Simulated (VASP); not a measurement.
# ZnBr2 (P6_3/mmc) in VASP: notebook

Runs on ZnBr2. Level: PBEsol. Tasks: single point.

Everything below comes from runs of VASP 6.6.1. Logs are shortened: lines on timing, memory, paths and dates and some standing lists are left out, and cuts for length are marked.

**1. The cell of the first run**

It takes space group P6_3/mmc (No. 194, hexagonal). The conventional cell has a = 3.628 Å, b = 3.628 Å, c = 13.109 Å, α = 90.00°, β = 90.00°, γ = 120.00°. Within 3.7 Å of Zn (site symmetry -6m2) lie 6 Br at 2.66 Å and 6 Zn at 3.63 Å. Within 3.7 Å of Br (site symmetry 3m) lie 3 Zn at 2.66 Å and 7 Br at 3.27 to 3.63 Å.

**2. Single point, PBEsol**

Input file INCAR:

```
SYSTEM = ZnBr2
  ALGO = Normal
  EDIFF = 1E-6
  ENCUT = 500
  GGA = PS
  GGA_COMPAT = .False.
  ISIF = 2
  ISMEAR = 0
  LASPH = .True.
  LCHARG = .False.
  LREAL = .False.
  LWAVE = .False.
  NBANDS = 35
  NELM = 120
  PREC = Accurate
  SIGMA = 0.01
```

Input file KPOINTS:

```
k-points
0
Gamma
  2 2 2
  0 0 0
```

Input file POSCAR:

```
ZnBr2
1.0
    3.6275646328      0.0000000000      0.0000000000
   -1.8137823164      3.1415631259      0.0000000000
    0.0000000000      0.0000000000     13.1094506187
Zn Br
2 4
Direct
    0.3333333333      0.6666666667      0.2500000000
    0.6666666667      0.3333333333      0.7500000000
    0.6666666667      0.3333333333      0.3745337556
    0.6666666667      0.3333333333      0.1254662444
    0.3333333333      0.6666666667      0.8745337556
    0.3333333333      0.6666666667      0.6254662444
```

Potentials or basis: VASP PAW PBE potentials, release 64 (Zn, Br).

The run is started by

```sh
$ cat potpaw_PBE.64/Zn/POTCAR potpaw_PBE.64/Br/POTCAR > POTCAR
$ mpirun -np 1 vasp_std > vasp.out
```

OUTCAR:

```text
SYSTEM = ZnBr2
   EDIFF = 1E-6
   ENCUT = 500
   GGA = PS
   ISIF = 2
   ISMEAR = 0
   LASPH = .True.
   LREAL = .False.
   NELM = 120
   PREC = Accurate

 ion  position               nearest neighbor table
   1  0.333  0.667  0.250-   3 2.66   4 2.66   3 2.66   4 2.66   3 2.66   4 2.66
   2  0.667  0.333  0.750-   5 2.66   6 2.66   5 2.66   6 2.66   5 2.66   6 2.66
   3  0.667  0.333  0.375-   1 2.66   1 2.66   1 2.66
   4  0.667  0.333  0.125-   1 2.66   1 2.66   1 2.66
   5  0.333  0.667  0.875-   2 2.66   2 2.66   2 2.66
   6  0.333  0.667  0.625-   2 2.66   2 2.66   2 2.66

  LATTYP: Found a hexagonal cell.
 ALAT       =     3.6275646328
 C/A-ratio  =     3.6138434310

  Lattice vectors:

 A1 = (   3.6275646328,   0.0000000000,   0.0000000000)
 A2 = (  -1.8137823164,   3.1415631259,   0.0000000000)
 A3 = (   0.0000000000,   0.0000000000,  13.1094506187)

Analysis of symmetry for initial positions (statically):
=====================================================================
 Subroutine PRICEL returns:
 Original cell was already a primitive cell.

 Routine SETGRP: Setting up the symmetry group for a
 hexagonal supercell.

 Subroutine GETGRP returns: Found 24 space group operations
 (whereof 12 operations were pure point group operations)
 out of a pool of 24 trial point group operations.

The static configuration has the point symmetry D_3d.
 The point group associated with its full space group is D_6h.

Analysis of symmetry for dynamics (positions and initial velocities):
=====================================================================
 Subroutine PRICEL returns:
 Original cell was already a primitive cell.

 Routine SETGRP: Setting up the symmetry group for a
 hexagonal supercell.

 Subroutine GETGRP returns: Found 24 space group operations
 (whereof 12 operations were pure point group operations)
 out of a pool of 24 trial point group operations.

The dynamic configuration has the point symmetry D_3d.
 The point group associated with its full space group is D_6h.

 Subroutine INISYM returns: Found 24 space group operations
 (whereof 12 operations are pure point group operations),
 and found     1 'primitive' translations

----------------------------------------------------------------------------------------

                                     Primitive cell

  volume of cell :     149.3982

  direct lattice vectors                    reciprocal lattice vectors
     3.627564633  0.000000000  0.000000000     0.275667039  0.159156439  0.000000000
    -1.813782316  3.141563126  0.000000000     0.000000000  0.318312878  0.000000000
     0.000000000  0.000000000 13.109450619     0.000000000  0.000000000  0.076280847

  length of vectors
     3.627564633  3.627564633 13.109450619     0.318312878  0.318312878  0.076280847

  position of ions in fractional coordinates (direct lattice)
     0.333333333  0.666666667  0.250000000
     0.666666667  0.333333333  0.750000000
     0.666666667  0.333333333  0.374533756
     0.666666667  0.333333333  0.125466244
     0.333333333  0.666666667  0.874533756
     0.333333333  0.666666667  0.625466244

  ion indices of the primitive-cell ions
   primitive index   ion index
                 1           1
                 2           2
                 3           3
                 4           4
                 5           5
                 6           6

----------------------------------------------------------------------------------------

 KPOINTS: k-points

Automatic generation of k-mesh.
 Grid dimensions read from file:
 generate k-points for:    2    2    2

 Generating k-lattice:

  Cartesian coordinates                     Fractional coordinates (reciprocal lattice)
     0.137833519  0.079578219  0.000000000     0.500000000 -0.000000000  0.000000000
     0.000000000  0.159156439  0.000000000     0.000000000  0.500000000  0.000000000
     0.000000000  0.000000000  0.038140424     0.000000000  0.000000000  0.500000000

  Length of vectors
     0.159156439  0.159156439  0.038140424

  Shift w.r.t. Gamma in fractional coordinates (k-lattice)
     0.000000000  0.000000000  0.000000000

 Subroutine IBZKPT returns following result:
 ===========================================

 Found      4 irreducible k-points:

 Following reciprocal coordinates:
            Coordinates               Weight
  0.000000  0.000000  0.000000      1.000000
  0.500000  0.000000  0.000000      3.000000
  0.000000  0.000000  0.500000      1.000000
  0.500000  0.000000  0.500000      3.000000
   k-points           NKPTS =      4   k-points in BZ     NKDIM =      4   number of bands    NBANDS=     35
   number of dos      NEDOS =    301   number of ions     NIONS =      6
   total plane-waves  NPLWV =  75264
   dimension x,y,z NGX =    28 NGY =   28 NGZ =   96
   dimension x,y,z NGXF=    56 NGYF=   56 NGZF=  192
   ions per type =               2   4
   NGX,Y,Z   is equivalent  to a cutoff of  12.83, 12.83, 12.17 a.u.
   NGXF,Y,Z  is equivalent  to a cutoff of  25.66, 25.66, 24.35 a.u.
 SYSTEM =  ZnBr2
   PREC   = accura    normal or accurate (medium, high low for compatibility)
   ISTART =      0    job   : 0-new  1-cont  2-samecut
   ICHARG =      2    charge: 1-file 2-atom 10-const
   ISPIN  =      1    spin polarized calculation?
   LNONCOLLINEAR =      F non collinear calculations
   LSORBIT =      F    spin-orbit coupling
   LASPH  =      T    aspherical Exc in radial PAW
   ENCUT  =  500.0 eV  36.75 Ry    6.06 a.u.   6.61  6.61 23.90*2*pi/ulx,y,z
   NELM   =    120;   NELMIN=  2; NELMDL= -5     # of ELM steps
   EDIFF  = 0.1E-05   stopping-criterion for ELM
   LREAL  =      F    real-space projection
   EDIFFG = 0.1E-04   stopping-criterion for IOM
   NSW    =      0    number of steps for IOM
   IBRION =     -1    ionic relax: 0-MD 1-quasi-New 2-CG
   NFREE  =      0    steps in history (QN), initial steepest desc. (CG)
   ISIF   =      2    stress and relaxation
   ISYM   =      2    0-nonsym 1-usesym 2-fastsym
   POTIM  = 0.5000    time-step for ionic-motion
   TEBEG  =    0.0;   TEEND  =   0.0 temperature during run
   PSTRESS=    0.0 pullay stress
   NELECT =      52.0000    total number of electrons
   NUPDOWN=      -1.0000    fix difference up-down
   EMIN   =  10.00;   EMAX   =-10.00  energy-range for DOS
   EFERMI =   0.00;   METHOD = LEGACY
   ISMEAR =     0;   SIGMA  =   0.01  broadening in eV -4-tet -1-fermi 0-gaus
   EFERMI_NEDOS =   21; number of points for ismear=-14 and -15
   IALGO  =     38    algorithm
   IMIX   =      4    mixing-type and parameters
     AMIX     =   0.40;   BMIX     =  1.00
     AMIX_MAG =   1.60;   BMIX_MAG =  1.00
  volume/ion in A,a.u.               =      24.90       168.03
  Fermi-wavevector in a.u.,A,eV,Ry     =   1.151580  2.176171 18.043184  1.326137
  Thomas-Fermi vector in A             =   2.288237
   LORBIT       =      0    0 simple, 1 ext, 2 COOP (PROOUT), +10 PAW based schemes
   GGA     = PS    functional components
   LHFCALC =     F    Hartree Fock is set to
   AEXX    =    0.0000 exact exchange contribution
   IVDW    =     0    specifies the selected vdW correction
   LEPSILON=     F    determine dielectric tensor
   LRPA    =     F    only Hartree local field effects (RPA)
 non-spin polarized calculation
 Gauss-broadening in eV      SIGMA  =   0.01
  energy-cutoff  :      500.00
  volume of cell :      149.40
 maximum number of plane-waves:      3863
 NGX is ok and might be reduce to    28
   NGX = 13   NGY = 13   NGZ = 47

 number of electron      52.0000004 magnetization

 Free energy of the ion-electron system (eV)
  ---------------------------------------------------
  ext. energy  EPLUGINS =         0.00000000
  ---------------------------------------------------
  free energy    TOTEN  =       -11.64722824 eV

  energy without entropy =      -11.64722824  energy(sigma->0) =      -11.64722824

 E-fermi :   1.0570     XC(G=0):  -9.1692

 val. band max:        0.9805358744   @ k =   0.0000   0.0000   0.0000
 cond. band min:       3.0193477583   @ k =   0.0000   0.0000   0.0000
 fundamental gap:      2.0388118838
 Fermi energy:         1.0569755444

 k-point     1 :       0.0000    0.0000    0.0000
  band No.  band energies     occupation
      1     -13.7589      2.00000
      2     -13.6185      2.00000
      3     -13.1417      2.00000
      4     -12.9554      2.00000
      5      -5.4393      2.00000
      6      -5.3712      2.00000
      7      -5.3286      2.00000
      8      -5.3286      2.00000
      9      -5.3283      2.00000
     10      -5.3282      2.00000
     11      -5.2216      2.00000
     12      -5.2216      2.00000
     13      -5.2209      2.00000
     14      -5.2209      2.00000
     15      -3.9351      2.00000
     16      -3.3070      2.00000
     17      -1.1982      2.00000
     18       0.2591      2.00000
     19       0.4537      2.00000
     20       0.4537      2.00000
     21       0.5404      2.00000
     22       0.5404      2.00000
     23       0.8822      2.00000
     24       0.8822      2.00000
     25       0.9805      2.00000
     26       0.9805      2.00000
     27       3.0193      0.00000
     28       4.0561      0.00000
     29       6.6103      0.00000
     30       7.0782      0.00000
     31       8.6605      0.00000
     32       8.6605      0.00000
     33       8.7793      0.00000
     34       8.7793      0.00000
     35       9.5237      0.00000

 k-point     2 :       0.5000    0.0000    0.0000
  band No.  band energies     occupation
      1     -12.9783      2.00000
      2     -12.9282      2.00000
      3     -12.5194      2.00000
      4     -12.4592      2.00000
      5      -5.3929      2.00000
      6      -5.3862      2.00000
      7      -5.3102      2.00000
      8      -5.3079      2.00000
      9      -5.2500      2.00000
     10      -5.2195      2.00000
     11      -5.2048      2.00000
     12      -5.1986      2.00000
     13      -5.1255      2.00000
     14      -5.1253      2.00000
     15      -3.9736      2.00000
     16      -3.9074      2.00000
     17      -2.5732      2.00000
     18      -2.3317      2.00000
     19      -2.2883      2.00000
     20      -1.9679      2.00000
     21      -0.7143      2.00000
     22      -0.5645      2.00000
     23       0.1942      2.00000
     24       0.2750      2.00000
     25       0.4897      2.00000
     26       0.7741      2.00000
     27       3.1494      0.00000
     28       3.8345      0.00000
     29       5.2975      0.00000
     30       5.9172      0.00000
     31       7.0732      0.00000
     32       7.7683      0.00000
     33       8.6319      0.00000
     34       9.1586      0.00000
     35       9.6423      0.00000

 k-point     3 :       0.0000    0.0000    0.5000
  band No.  band energies     occupation
      1     -13.6984      2.00000
      2     -13.6984      2.00000
      3     -13.0390      2.00000
      4     -13.0390      2.00000
      5      -5.4024      2.00000
      6      -5.4024      2.00000
      7      -5.3284      2.00000
      8      -5.3284      2.00000
      9      -5.3284      2.00000
     10      -5.3284      2.00000
     11      -5.2212      2.00000
     12      -5.2212      2.00000
     13      -5.2212      2.00000
     14      -5.2212      2.00000
     15      -3.6785      2.00000
     16      -3.6785      2.00000
     17      -0.4779      2.00000
     18      -0.4779      2.00000
     19       0.4922      2.00000
     20       0.4922      2.00000
     21       0.4922      2.00000
     22       0.4922      2.00000
     23       0.9362      2.00000
     24       0.9362      2.00000
     25       0.9362      2.00000
     26       0.9362      2.00000
     27       3.5924      0.00000
     28       3.5924      0.00000
     29       6.8099      0.00000
     30       6.8099      0.00000
     31       8.7180      0.00000
     32       8.7180      0.00000
     33       8.7180      0.00000
     34       8.7180      0.00000
     35       9.9244      0.00000

 k-point     4 :       0.5000    0.0000    0.5000
  band No.  band energies     occupation
      1     -12.9548      2.00000
      2     -12.9548      2.00000
      3     -12.4877      2.00000
      4     -12.4877      2.00000
      5      -5.3891      2.00000
      6      -5.3891      2.00000
      7      -5.3091      2.00000
      8      -5.3091      2.00000
      9      -5.2363      2.00000
     10      -5.2363      2.00000
     11      -5.2006      2.00000
     12      -5.2006      2.00000
     13      -5.1254      2.00000
     14      -5.1254      2.00000
     15      -3.9385      2.00000
     16      -3.9385      2.00000
     17      -2.5315      2.00000
     18      -2.5315      2.00000
     19      -2.0474      2.00000
     20      -2.0474      2.00000
     21      -0.6467      2.00000
     22      -0.6467      2.00000
     23       0.3892      2.00000
     24       0.3892      2.00000
     25       0.4508      2.00000
     26       0.4508      2.00000
     27       3.4947      0.00000
     28       3.4947      0.00000
     29       5.6435      0.00000
     30       5.6435      0.00000
     31       7.4547      0.00000
     32       7.4547      0.00000
     33       8.8764      0.00000
     34       8.8764      0.00000
     35       9.2880      0.00000

------------------------ aborting loop because EDIFF is reached ----------------------------------------

  FORCE on cell =-STRESS in cart. coord.  units (eV):
  Direction    XX          YY          ZZ          XY          YZ          ZX
  --------------------------------------------------------------------------------------
  -------------------------------------------------------------------------------------
  Total        7.7360862      7.7360862     -0.3995425      0.0000000      0.0000000     -0.0000000
  in kB       82.9633806     82.9633806     -4.2847762      0.0000000      0.0000000     -0.0000000
  external PRESSURE =      53.8806617 kB  Pullay stress =       0.0000000 kB

 VOLUME and BASIS-vectors are now :
 -----------------------------------------------------------------------------
  energy-cutoff  :      500.00
  volume of cell :      149.40
      direct lattice vectors                 reciprocal lattice vectors
     3.627564633  0.000000000  0.000000000     0.275667039  0.159156439  0.000000000
    -1.813782316  3.141563126  0.000000000     0.000000000  0.318312878  0.000000000
     0.000000000  0.000000000 13.109450619     0.000000000  0.000000000  0.076280847

 POSITION                                       TOTAL-FORCE (eV/Angst)
 -----------------------------------------------------------------------------------
     -0.00000      2.09438      3.27736         0.000000     -0.000000      0.000000
      1.81378      1.04719      9.83209        -0.000000      0.000000      0.000000
      1.81378      1.04719      4.90993         0.000000      0.000000      0.059022
      1.81378      1.04719      1.64479         0.000000      0.000000     -0.059022
     -0.00000      2.09438     11.46466         0.000000     -0.000000      0.059022
     -0.00000      2.09438      8.19952         0.000000     -0.000000     -0.059022
 -----------------------------------------------------------------------------------
    total drift:                               -0.000000      0.000000      0.000000

  FREE ENERGIE OF THE ION-ELECTRON SYSTEM (eV)
  ---------------------------------------------------
  free  energy   TOTEN  =       -11.6472282406 eV

  energy  without entropy=      -11.6472282406  energy(sigma->0) =      -11.64722824
```

It took 28 s on 1 thread of Intel Xeon 8481C, shared host; peak memory 0.24 GiB.

What came out:

```
Free energy            : -11.6472 eV
Pressure               : 5.4 GPa
Largest force          : 0.059 eV/Å
Band gap on the k mesh : 2.04 eV
```

Forces in eV/Å, atoms in the order of the input:
```
Zn   0.000  0.000  0.000
Zn   0.000  0.000  0.000
Br   0.000  0.000  0.059
Br   0.000  0.000 -0.059
Br   0.000  0.000  0.059
Br   0.000  0.000 -0.059
```

Caveat: the k points lie up to 1.00 Å⁻¹ apart; the PAW data sets were made with another functional, which shifts forces and pressure a little; this functional lacks dispersion, which binds layers or chains, so the pressure and a relaxed spacing across them are unreliable.

**3. Single point, PBEsol**

Input file INCAR:

```
ALGO     = Normal         # electronic algorithm
EDIFF    = 1E-6           # SCF threshold, eV
ENCUT    = 500            # plane-wave cutoff, eV
GGA      = PS             # functional
GGA_COMPAT= False        
ISIF     = 2              # what is computed and relaxed
ISMEAR   = 0              # smearing method
LASPH    = True           # aspherical terms in the spheres
LCHARG   = False          # write CHGCAR
LREAL    = False          # projectors in reciprocal space
LWAVE    = False          # write WAVECAR
NBANDS   = 35             # bands
NELM     = 120            # most SCF steps
PREC     = Accurate       # precision mode
SIGMA    = 0.001          # smearing width, eV
```

Input file KPOINTS:

```
k-points
0
Gamma
  6 6 2
```

POSCAR is that of step 2.

Potentials or basis: VASP PAW PBE potentials, release 64 (Zn, Br).

The run is started by

```sh
$ cat potpaw_PBE.64/Zn/POTCAR potpaw_PBE.64/Br/POTCAR > POTCAR
$ mpirun -np 1 vasp_std > vasp.out
```

OUTCAR:

```text
EDIFF = 1E-6
   ENCUT = 500
   GGA = PS
   ISIF = 2
   ISMEAR = 0
   LASPH = True
   LREAL = False
   NELM = 120
   PREC = Accurate

 ion  position               nearest neighbor table
   1  0.333  0.667  0.250-   3 2.66   4 2.66   3 2.66   4 2.66   3 2.66   4 2.66
   2  0.667  0.333  0.750-   5 2.66   6 2.66   5 2.66   6 2.66   5 2.66   6 2.66
   3  0.667  0.333  0.375-   1 2.66   1 2.66   1 2.66
   4  0.667  0.333  0.125-   1 2.66   1 2.66   1 2.66
[... 731 lines left out ...]
  -------------------------------------------------------------------------------------
  Total       -0.3297481     -0.3297481     -0.1868843      0.0000000     -0.0000000     -0.0000000
  in kB       -3.5362865     -3.5362865     -2.0041854      0.0000000     -0.0000000     -0.0000000
  external PRESSURE =      -3.0255861 kB  Pullay stress =       0.0000000 kB

 VOLUME and BASIS-vectors are now :
 -----------------------------------------------------------------------------
  energy-cutoff  :      500.00
  volume of cell :      149.40
      direct lattice vectors                 reciprocal lattice vectors
     3.627564633  0.000000000  0.000000000     0.275667039  0.159156439  0.000000000
    -1.813782316  3.141563126  0.000000000     0.000000000  0.318312878  0.000000000
     0.000000000  0.000000000 13.109450619     0.000000000  0.000000000  0.076280847

 POSITION                                       TOTAL-FORCE (eV/Angst)
 -----------------------------------------------------------------------------------
     -0.00000      2.09438      3.27736         0.000000      0.000000      0.000000
      1.81378      1.04719      9.83209        -0.000000      0.000000      0.000000
      1.81378      1.04719      4.90993        -0.000000     -0.000000     -0.102061
      1.81378      1.04719      1.64479        -0.000000     -0.000000      0.102061
     -0.00000      2.09438     11.46466         0.000000     -0.000000     -0.102061
     -0.00000      2.09438      8.19952         0.000000     -0.000000      0.102061
 -----------------------------------------------------------------------------------
    total drift:                               -0.000000      0.000000      0.000000

  FREE ENERGIE OF THE ION-ELECTRON SYSTEM (eV)
  ---------------------------------------------------
  free  energy   TOTEN  =       -14.3889284223 eV

  energy  without entropy=      -14.3889284223  energy(sigma->0) =      -14.38892842
```

It took 92 s on 1 thread of Intel Xeon (Emerald Rapids), shared host; peak memory 0.27 GiB.

Results:

| Property | Result |
| --- | --- |
| Free energy | -14.3889 eV |
| Pressure | -0.3 GPa |
| Largest force | 0.102 eV/Å |
| Band gap on the k mesh | 2.18 eV |

Forces on the atoms (eV/Å):
```
Zn   0.000  0.000  0.000
Zn   0.000  0.000  0.000
Br   0.000  0.000 -0.102
Br   0.000  0.000  0.102
Br   0.000  0.000 -0.102
Br   0.000  0.000  0.102
```

Caveat: the PAW data sets were made with another functional, which shifts forces and pressure a little; this functional lacks dispersion, which binds layers or chains, so the pressure and a relaxed spacing across them are unreliable. A k mesh can miss the band edges.

[end of part 1 of 2]
